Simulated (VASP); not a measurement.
**TiPt (space group Pm-3m): computed properties**

The numbers are results of PBEsol GGA, VASP's PBE PAW potentials (set 64) (plane waves; VASP), not measurements.

space group: Pm-3m (221)
cell: a = 3.1367 Å, b = 3.1367 Å, c = 3.1367 Å, α = 90.00°, β = 90.00°, γ = 90.00°
volume per atom: 15.43 Å³/atom
band gap (over mesh and band path): none (metal, semimetal or under 0.01 eV)
band gap with spin-orbit coupling: none (metallic)
density: 13.07 g/cm³
optical Γ-point spectrum: 159 (×3) cm⁻¹
C11: 142 GPa
C12: 237 GPa
C44: 55.9 GPa

```yaml
crystal:
  lattice:
    - [3.13665, 0.00000, 0.00000]
    - [0.00000, 3.13665, 0.00000]
    - [0.00000, 0.00000, 3.13665]
  atoms:
    - { symbol: Ti, position: [0.50000, 0.50000, 0.50000] }
    - { symbol: Pt, position: [0.00000, 0.00000, 0.00000] }
```

Finite-difference elastic constants of metals are sensitive to mesh and smearing; shear constants can be off by tens of GPa. Unless said otherwise, spin-orbit coupling is left out, though it shifts the bands of the heavy elements here.

The structure comes from a computed database's TiPt entry (Pm-3m); how it stands against other phases isn't given here. It was relaxed first. Symmetry was kept during relaxation. C11 is below C12, so at this level the cubic cell is mechanically unstable against a tetragonal shear: it is held by symmetry and isn't a minimum.
